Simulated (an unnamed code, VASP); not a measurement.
# Sn2C: VASP beside the unnamed code, part 2 of 2

Wanted: the spread between two codes on one cell, functional and k mesh. The cell is generated by rule, not measured, and may not be a known phase. The cell is taken from a series of runs on this material, whose earlier steps may have relaxed, scaled, displaced or heated it; both programs get it as it stands.

VASP 6.6.1 and the unnamed code.

So far. Step 2 (VASP: single point, PBEsol, pair 1): The run ends at a pressure of -0.06 GPa, with forces up to 0.22 eV/Å. Step 3 (unnamed code: single point, PBEsol, pair 1): The run ends at a pressure of 0.02 GPa, with forces up to 0.22 eV/Å.

## (5) VASP: single point, PBEsol, pair 2

Level of this step: PBEsol; plane waves and PAW (C, Sn_d); invented cell (VASP).

A single point takes one fixed geometry, so differences don't come from the geometry; what else differs is listed under the comparison.

Input file INCAR:

```
SYSTEM = Sn2C
PREC = Accurate
ENCUT = 600
EDIFF = 1E-06
NELM = 120
ISMEAR = 1
SIGMA = 0.2
LREAL = .FALSE.
ALGO = Normal
GGA = PS
NBANDS = 79
LORBIT = 11
LWAVE = .FALSE.
LCHARG = .FALSE.
ISIF = 2
LASPH = .TRUE.
GGA_COMPAT = .FALSE.
KPAR = 2
```

Input file POSCAR:

```
Sn2C
1.0
   -5.0213021337      0.0000000000      0.0000000000
    0.0000000000     -5.0213021337     -5.0213021337
    0.0000000000     -5.0213021337      5.0213021337
C Sn
4 8
Direct
    1.0000000000      0.4944757462      0.5098182932
    1.0000000000      0.0055242538      0.9901817068
    0.5000000000      0.0055242538      0.5098182932
    0.5000000000      0.4944757462      0.9901817068
    0.7500000000      0.2500000000      0.4957221269
    0.7500000000      0.7500000000      0.0042778731
    0.2500000000      0.9975930585      0.2500000000
    0.2500000000      0.5024069415      0.7500000000
    0.2500000000      0.9975930585      0.7500000000
    0.2500000000      0.5024069415      0.2500000000
    0.7500000000      0.7500000000      0.4957221269
    0.7500000000      0.2500000000      0.0042778731
```

Input file KPOINTS:

```
Automatic mesh
0
Gamma
8 6 6
0 0 0
```

PAW data sets: C and Sn_d (PBE family, release 64).

Command:

```console
mpirun -np 2 vasp_std
```

Numbers of over 12 decimals in the logs are rounded to 6 here.

The program printed:

```text
[banner, memory and clock lines left out]
running    2 mpi-ranks, on    1 nodes
[...]
[... a notice as in an earlier step ...]

 LDA part: xc-table for (Slater+PW92), standard interpolation
 POSCAR, INCAR and KPOINTS ok, starting setup
[...]
entering main loop
       N       E                     dE             d eps       ncg     rms          rms(c)
DAV:   1     0.173006200237E+04    0.17301E+04   -0.63298E+04 13704   0.271E+03
DAV:   2     0.292862810308E+03   -0.14372E+04   -0.13928E+04 12640   0.796E+02
DAV:   3    -0.293728557104E+02   -0.32224E+03   -0.30777E+03 13460   0.267E+02
DAV:   4    -0.633080086622E+02   -0.33935E+02   -0.32496E+02 14968   0.841E+01
[...]
DAV:  13    -0.583645380176E+02   -0.30119E-05   -0.10756E-04 17460   0.515E-02    0.155E-02
DAV:  14    -0.583645363547E+02    0.16629E-05   -0.76503E-06 13000   0.206E-02    0.787E-03
DAV:  15    -0.583645355027E+02    0.85197E-06   -0.36978E-06 11462   0.885E-03
   1 F= -.58364536E+02 E0= -.58363202E+02  d E =-.400080E-02
```

Parts of OUTCAR (step 5):

```text
  Total        0.4799536     -0.0202233     -0.0202233      0.0000000     -0.2646857      0.0000000
  in kB        3.0369021     -0.1279629     -0.1279629      0.0000000     -1.6747963      0.0000000
  external PRESSURE =       0.9269921 kB  Pullay stress =       0.0000000 kB

 POSITION                                       TOTAL-FORCE (eV/Angst)
 -----------------------------------------------------------------------------------
      0.00000     -5.04286      0.07704         0.054557      0.011206     -0.002407
      0.00000     -4.99974      4.94426         0.054557     -0.011206      0.002407
     -2.51065     -2.58769      2.53221        -0.054557      0.002407     -0.011206
     -2.51065     -7.45491      2.48909        -0.054557     -0.002407      0.011206
     -3.76598     -3.74450      1.23385         0.000000      0.303783     -0.303783
     -3.76598     -3.78746     -3.74450         0.000000     -0.219700      0.219700
     -1.25533     -6.26454     -3.75389         0.000000      0.112433      0.112433
     -1.25533     -6.28871      1.24324         0.000000     -0.198099     -0.198099
     -1.25533     -8.77519     -1.24324         0.000000      0.198099      0.198099
     -1.25533     -3.77806     -1.26741         0.000000     -0.112433     -0.112433
     -3.76598     -6.25515     -1.27681         0.000000      0.219700     -0.219700
     -3.76598     -1.27681     -1.23385         0.000000     -0.303783      0.303783
 -----------------------------------------------------------------------------------
    total drift:                                0.000001     -0.000000     -0.000000

  FREE ENERGIE OF THE ION-ELECTRON SYSTEM (eV)
  ---------------------------------------------------
  free  energy   TOTEN  =       -58.3645355027 eV

  energy  without entropy=      -58.3605347022  energy(sigma->0) =      -58.36320190

[... 2 parts as in an earlier step ...]

[... 1 further part left out ...]
[key lines of the parts left out:]
E-fermi :   7.3909
```

The run ends at a pressure of 0.09 GPa, with forces up to 0.43 eV/Å.

## (6) the unnamed code: single point, PBEsol, pair 2

The same cell, functional, mesh and smearing now go to the unnamed code, which takes its cutoff from its data sets.

The cell is taken from a series of runs on this material, whose earlier steps may have relaxed, scaled, displaced or heated it; both programs get it as it stands.

Input file input.yaml:

```yaml
crystal:
  lattice:
    - [-5.0213021337, 0.0, 0.0]
    - [0.0, -5.0213021337, -5.0213021337]
    - [0.0, -5.0213021337, 5.0213021337]
  atoms:
    - { symbol: C, position: [0.0, 0.4944757462, 0.5098182932] }
    - { symbol: C, position: [0.0, 0.0055242538, -0.0098182932] }
    - { symbol: C, position: [0.5, 0.0055242538, 0.5098182932] }
    - { symbol: C, position: [0.5, 0.4944757462, -0.0098182932] }
    - { symbol: Sn, position: [0.75, 0.25, 0.4957221269] }
    - { symbol: Sn, position: [0.75, 0.75, 0.0042778731] }
    - { symbol: Sn, position: [0.25, -0.0024069415, 0.25] }
    - { symbol: Sn, position: [0.25, 0.5024069415, 0.75] }
    - { symbol: Sn, position: [0.25, -0.0024069415, 0.75] }
    - { symbol: Sn, position: [0.25, 0.5024069415, 0.25] }
    - { symbol: Sn, position: [0.75, 0.75, 0.4957221269] }
    - { symbol: Sn, position: [0.75, 0.25, 0.0042778731] }
kpoints:
  mp_grid: { grid: [8, 6, 6] }
hamiltonian:
  xc: pbesol
scf:
  occupations: { method: methfessel_paxton, width: 0.2 }
output:
  forces: true
  stress: true
  eigenvalues: true
```

Command:

```console
dft run input.yaml --threads 8 --pin off --max-ram 14336MiB --backend cpu --events-out ev --progress --plain --runs-dir out
```

The program printed:

```text
[...]
Crystal: 12 atoms, lattice volume = 253.209 Å³
Basis set: ecut = 420 eV, 4981 PW (Γ), exchange–correlation on 72×96×96 points (8 copies of the dense FFT grid, shifted against one another)
Bands: 77, of which v1, the nominal top of the filled ones, is band 64 counted from 1 (63 counted from 0)
Symmetry: 4 space group operations
[...]
k-points: 80 of 288 (time reversal used)
[...]
k-point 0: bands = [... 60 lower, 7.4166, 8.9492, 8.9941, 11.5738, 11.7159, 11.7962, 11.7972, 11.8195, ... 9 higher]
  k-point 1: bands = [... 60 lower, 7.7923, 9.0092, 9.2424, 10.9559, 11.0950, 11.2433, 11.4241, 11.5093, ... 9 higher]
  k-point 2: bands = [... 60 lower, 8.3966, 9.0170, 9.9426, 10.1268, 10.1697, 10.6515, 10.7347, 10.9666, ... 9 higher]
  k-point 79: bands = [... 60 lower, 8.9350, 8.9692, 8.9828, 8.9912, 11.6625, 11.7034, 11.7532, 11.7993, ... 9 higher]
[key lines of the parts left out:]
SCF converged after 7 iterations
Free energy (F): -48570.688977 eV
Fermi energy:    10.078897 eV
P = ⅓ Tr σ = 0.1718 GPa (1.718 kbar)
```

It took 14 s on 8 threads of Arm Neoverse V2, shared host; peak memory 1.6 GiB.

The run ends at a pressure of 0.17 GPa, with forces up to 0.43 eV/Å.

## (7) Differences

Compared:

```
      quantity  unnamed  VASP  difference
pressure (GPa)    0.17  0.09       +0.08
```

Forces on 10 of the 12 atoms, those with the largest forces and the largest differences (eV/Å; atoms numbered as in POSCAR):

```
atom        unnamed x, y, z           VASP x, y, z
  C1   0.056, 0.013, -0.009   0.055, 0.011, -0.002
  C3  -0.056, 0.009, -0.013  -0.055, 0.002, -0.011
  C4  -0.056, -0.009, 0.013  -0.055, -0.002, 0.011
 Sn5   0.000, 0.305, -0.305   0.000, 0.304, -0.304
 Sn6   0.000, -0.220, 0.220   0.000, -0.220, 0.220
 Sn8  0.000, -0.200, -0.200  0.000, -0.198, -0.198
 Sn9    0.000, 0.200, 0.200    0.000, 0.198, 0.198
Sn10  0.000, -0.113, -0.113  0.000, -0.112, -0.112
Sn11   0.000, 0.220, -0.220   0.000, 0.220, -0.220
Sn12   0.000, -0.305, 0.305   0.000, -0.304, 0.304
```

The forces differ by 2.5 meV/Å r.m.s., which is 1.7 % of the r.m.s. force of 0.147 eV/Å (both taken over all components).

## (8) the unnamed code: single point, PBEsol, pair 3

With cell and atoms fixed, the geometry can't cause a difference; cores, projectors, grids and the points listed under the comparison can.

The cell is taken from a series of runs on this material, whose earlier steps may have relaxed, scaled, displaced or heated it; both programs get it as it stands.

Input file input.yaml:

```yaml
crystal:
  lattice:
    - [-5.0213021337, 0.0, 0.0]
    - [0.0, -5.0213021337, -5.0213021337]
    - [0.0, -5.0213021337, 5.0213021337]
  atoms:
    - { symbol: C, position: [0.0, 0.4903325558, 0.5171820131] }
    - { symbol: C, position: [0.0, 0.0096674442, -0.0171820131] }
    - { symbol: C, position: [0.5, 0.0096674442, 0.5171820131] }
    - { symbol: C, position: [0.5, 0.4903325558, -0.0171820131] }
    - { symbol: Sn, position: [0.75, 0.25, 0.492513722] }
    - { symbol: Sn, position: [0.75, 0.75, 0.007486278] }
    - { symbol: Sn, position: [0.25, -0.0042121476, 0.25] }
    - { symbol: Sn, position: [0.25, 0.5042121476, 0.75] }
    - { symbol: Sn, position: [0.25, -0.0042121476, 0.75] }
    - { symbol: Sn, position: [0.25, 0.5042121476, 0.25] }
    - { symbol: Sn, position: [0.75, 0.75, 0.492513722] }
    - { symbol: Sn, position: [0.75, 0.25, 0.007486278] }
kpoints:
  mp_grid: { grid: [8, 6, 6] }
hamiltonian:
  xc: pbesol
scf:
  occupations: { method: methfessel_paxton, width: 0.2 }
output:
  forces: true
  stress: true
  eigenvalues: true
```

The program printed:

```text
[...]
Crystal: 12 atoms, lattice volume = 253.209 Å³
Basis set: ecut = 420 eV, 4981 PW (Γ), exchange–correlation on 72×96×96 points (8 copies of the dense FFT grid, shifted against one another)
Bands: 77, of which v1, the nominal top of the filled ones, is band 64 counted from 1 (63 counted from 0)
Symmetry: 4 space group operations
[...]
k-points: 80 of 288 (time reversal used)
[...]
k-point 0: bands = [... 60 lower, 7.4773, 8.8819, 9.0094, 11.4424, 11.7426, 11.7878, 11.7908, 11.8724, ... 9 higher]
  k-point 1: bands = [... 60 lower, 7.8354, 8.9804, 9.2128, 10.8273, 11.0523, 11.1786, 11.5551, 11.6142, ... 9 higher]
  k-point 2: bands = [... 60 lower, 8.4390, 8.9874, 9.8721, 9.9854, 10.1009, 10.5624, 10.9001, 11.1169, ... 9 higher]
  k-point 79: bands = [... 60 lower, 8.8633, 8.9154, 8.9830, 8.9931, 11.7016, 11.7349, 11.7981, 11.8258, ... 9 higher]
[key lines of the parts left out:]
SCF converged after 8 iterations
Free energy (F): -48570.731699 eV
Fermi energy:    10.065313 eV
P = ⅓ Tr σ = 0.5600 GPa (5.600 kbar)
```

Elapsed: 16 s, on 8 threads of Arm Neoverse V2, shared host; peak memory 1.6 GiB.

The run ends at a pressure of 0.56 GPa, with forces up to 0.71 eV/Å.

## (9) VASP: single point, PBEsol, pair 3

The same cell, functional, mesh and smearing now go to VASP, with its own data sets.

INCAR is that of step 5.

Input file POSCAR:

```
Sn2C
1.0
   -5.0213021337      0.0000000000      0.0000000000
    0.0000000000     -5.0213021337     -5.0213021337
    0.0000000000     -5.0213021337      5.0213021337
C Sn
4 8
Direct
    1.0000000000      0.4903325558      0.5171820131
    1.0000000000      0.0096674442      0.9828179869
    0.5000000000      0.0096674442      0.5171820131
    0.5000000000      0.4903325558      0.9828179869
    0.7500000000      0.2500000000      0.4925137220
    0.7500000000      0.7500000000      0.0074862780
    0.2500000000      0.9957878524      0.2500000000
    0.2500000000      0.5042121476      0.7500000000
    0.2500000000      0.9957878524      0.7500000000
    0.2500000000      0.5042121476      0.2500000000
    0.7500000000      0.7500000000      0.4925137220
    0.7500000000      0.2500000000      0.0074862780
```

KPOINTS is that of step 5.

Command:

```console
mpirun -np 2 vasp_std
```

The program printed:

```text
[... set-up lines as in an earlier step ...]
 entering main loop
       N       E                     dE             d eps       ncg     rms          rms(c)
DAV:   1     0.172857844909E+04    0.17286E+04   -0.63116E+04 13737   0.271E+03
DAV:   2     0.291405138060E+03   -0.14372E+04   -0.13927E+04 12640   0.798E+02
DAV:   3    -0.299868889777E+02   -0.32139E+03   -0.30711E+03 13505   0.267E+02
DAV:   4    -0.639229276807E+02   -0.33936E+02   -0.32536E+02 15080   0.841E+01
[...]
DAV:  13    -0.584092158202E+02   -0.36353E-05   -0.11564E-04 16054   0.406E-02    0.148E-02
DAV:  14    -0.584092139289E+02    0.18913E-05   -0.77779E-06 12797   0.193E-02    0.759E-03
DAV:  15    -0.584092130938E+02    0.83507E-06   -0.31252E-06 11038   0.755E-03
   1 F= -.58409213E+02 E0= -.58409771E+02  d E =0.167280E-02
```

Hardware: 2 MPI ranks of AMD EPYC 9R45 (Zen 5), shared host.

OUTCAR, selected parts (step 9):

```text
  Total        1.1956680      0.5202499      0.5202499      0.0000000     -0.8122538      0.0000000
  in kB        7.5655786      3.2918766      3.2918766      0.0000000     -5.1395284      0.0000000
  external PRESSURE =       4.7164440 kB  Pullay stress =       0.0000000 kB

 POSITION                                       TOTAL-FORCE (eV/Angst)
 -----------------------------------------------------------------------------------
      0.00000     -5.05904      0.13482         0.176790      0.072835     -0.101405
      0.00000     -4.98357      4.88648         0.176790     -0.072835      0.101405
     -2.51065     -2.64547      2.54838        -0.176790      0.101405     -0.072835
     -2.51065     -7.39713      2.47292        -0.176790     -0.101405      0.072835
     -3.76598     -3.72839      1.21773         0.000000      0.499892     -0.499892
     -3.76598     -3.80357     -3.72839         0.000000     -0.291882      0.291882
     -1.25533     -6.25548     -3.74483         0.000000      0.134892      0.134892
     -1.25533     -6.29778      1.23418         0.000000     -0.353180     -0.353180
     -1.25533     -8.76613     -1.23418         0.000000      0.353180      0.353180
     -1.25533     -3.78713     -1.27648         0.000000     -0.134892     -0.134892
     -3.76598     -6.23904     -1.29292         0.000000      0.291882     -0.291882
     -3.76598     -1.29292     -1.21773         0.000000     -0.499892      0.499892
 -----------------------------------------------------------------------------------
    total drift:                               -0.000000     -0.000000     -0.000000

  FREE ENERGIE OF THE ION-ELECTRON SYSTEM (eV)
  ---------------------------------------------------
  free  energy   TOTEN  =       -58.4092130938 eV

  energy  without entropy=      -58.4108858917  energy(sigma->0) =      -58.40977069

[... 2 parts as in an earlier step ...]

[... 1 further part left out ...]
[key lines of the parts left out:]
E-fermi :   7.3773
```

The run ends at a pressure of 0.47 GPa, with forces up to 0.71 eV/Å.

## (10) Side by side

Compared:

```
      quantity  unnamed  VASP  difference
pressure (GPa)    0.56  0.47       +0.09
```

Forces on 9 of the 12 atoms, those with the largest forces and the largest differences (eV/Å; atoms numbered as in POSCAR):

```
atom        unnamed x, y, z           VASP x, y, z
  C1   0.182, 0.078, -0.113   0.177, 0.073, -0.101
  C3  -0.182, 0.113, -0.078  -0.177, 0.101, -0.073
  C4  -0.182, -0.113, 0.078  -0.177, -0.101, 0.073
 Sn5   0.000, 0.503, -0.503   0.000, 0.500, -0.500
 Sn6   0.000, -0.292, 0.292   0.000, -0.292, 0.292
 Sn8  0.000, -0.356, -0.356  0.000, -0.353, -0.353
 Sn9    0.000, 0.356, 0.356    0.000, 0.353, 0.353
Sn11   0.000, 0.292, -0.292   0.000, 0.292, -0.292
Sn12   0.000, -0.503, 0.503   0.000, -0.500, 0.500
```

The forces differ by 4.6 meV/Å r.m.s., which is 1.9 % of the r.m.s. force of 0.241 eV/Å (both taken over all components).

## (11) Outcome

```json
{
  "r.m.s. force difference (single point, PBEsol, pair 1)": "1.3 meV/Å",
  "r.m.s. force difference (single point, PBEsol, pair 2)": "2.5 meV/Å",
  "r.m.s. force difference (single point, PBEsol, pair 3)": "1.9 % of the r.m.s. force"
}
```

**Reading.** The r.m.s. force difference is 1.9 % of the r.m.s. force (single point, PBEsol, pair 3), within the 3 % picked in this series as the mark of a large difference. 1 further pair of this series is not shown here. How closely two codes agree says nothing of how well the functional describes the real material.

[Lines on the potential files, build, host, timing and source positions are cut from VASP's logs without a mark.]

[Logs are printed without paths, hosts, clocks, repeated set-up lines and the standing remarks that a program may print on its own settings, such as how far it seeks lower states.]

[Hosts, paths, dates, database ids (printed as entryN), source tags and the programs' standing remarks are cut or masked in the printed files.]

[VASP runs that did not converge can be left out without a line of their own.]
